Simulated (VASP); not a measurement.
VASP input:

### KPOINTS
```
Automatic
0
Gamma
  4 4 4
0 0 0
```

### POSCAR
```
CsGeI3
1
    4.2603256096     2.4597006577     3.6971317372
   -4.2603256096     2.4597006577     3.6971317372
    0.0000000000    -4.9194002516     3.6971317059
I Cs Ge
3 1 1
Direct
  0.5047411278   0.9964718031   0.5047411278
  0.5047411278   0.5047411278   0.9964718031
  0.9964718031   0.5047411278   0.5047411278
  0.0104864523   0.0104864523   0.0104864523
  0.5455894889   0.5455894889   0.5455894889
```

**INCAR**
```
SYSTEM = CsGeI3
PREC = Accurate; ENCUT = 400; LREAL = .False.
LASPH = .True.
EDIFF = 1E-6; NELM = 100; ALGO = Normal
LMAXMIX = 4
ISMEAR = 0; SIGMA = 0.05
GGA = PE
LWAVE = .False.; LCHARG = .True.
```

POTCAR, in this order: I Cs_sv Ge_d (PBE.64 set). Program: vasp_std.

Problem. Write an equivalent input for the unnamed code.

Solution. One equivalent input (not run):
Unnamed-code input:
```yaml
crystal:
  lattice:
    - [4.2603256, 2.4597007, 3.6971317]
    - [-4.2603256, 2.4597007, 3.6971317]
    - [0.0000000, -4.9194003, 3.6971317]
  atoms:
    - { symbol: I, position: [0.5047411, 0.9964718, 0.5047411] }
    - { symbol: I, position: [0.5047411, 0.5047411, 0.9964718] }
    - { symbol: I, position: [0.9964718, 0.5047411, 0.5047411] }
    - { symbol: Cs, position: [0.0104865, 0.0104865, 0.0104865] }
    - { symbol: Ge, position: [0.5455895, 0.5455895, 0.5455895] }
kpoints:
  mp_grid: { grid: [4, 4, 4] }
hamiltonian:
  xc: pbe
  pseudopotentials: { kind: paw }
scf:
  occupations: { method: gaussian, width: 0.05 }
  max_iter: 100
output: { forces: true, stress: true, eigenvalues: true }
```
What does not carry over: each code has its own PAW files, so the cut-off isn't converted (ENCUT is set for VASP's; basis.ecutwfc is left out, and the unnamed code then takes the one that its files recommend); the unnamed code stops its SCF on the density residual and VASP on the energy change (EDIFF).

The structure comes from a measured CsGeI3 entry (R3m) of the Crystallography Open Database, whose conditions weren't checked. It was relaxed first, which changed the volume by +9 %.
